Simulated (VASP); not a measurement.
Here is the system:

```
CELL_PARAMETERS angstrom
      2.86726     0.00000     0.00000
      0.00000     2.86726     0.00000
      0.00000     0.00000     2.86726
ATOMIC_POSITIONS crystal
  Al 0.50000 0.46512 0.50000
  Fe 0.00000 0.00000 0.00000
```

Level of theory: PBE GGA, VASP's PBE PAW potentials (set 64) (plane waves; VASP). Settings: 480 eV cut-off, 12×12×12 Γ-centred mesh, first-order Methfessel-Paxton smearing of 0.10 eV, potentials Al Fe.

Question: Which forces act on the atoms, in eV/Å?

Answer: 
```
atom     Fx      Fy     Fz
----  -----  ------  -----
Al1   0.000   0.817  0.000
Fe2   0.000  -0.817  0.000
```

Question: Give the stress tensor in GPa (positive for a compressed cell).

Answer: 
```
1.20  0.00  0.00
0.00  0.39  0.00
0.00  0.00  1.20
```
The pressure is its mean diagonal, 0.93 GPa.

The compound is FeAl in the CsCl type structure. This cell was strained or had an atom moved on purpose. The run is not spin-polarised, so no magnetic state was tried. The electron count is odd and the run is not spin-polarised, which forces a metal.
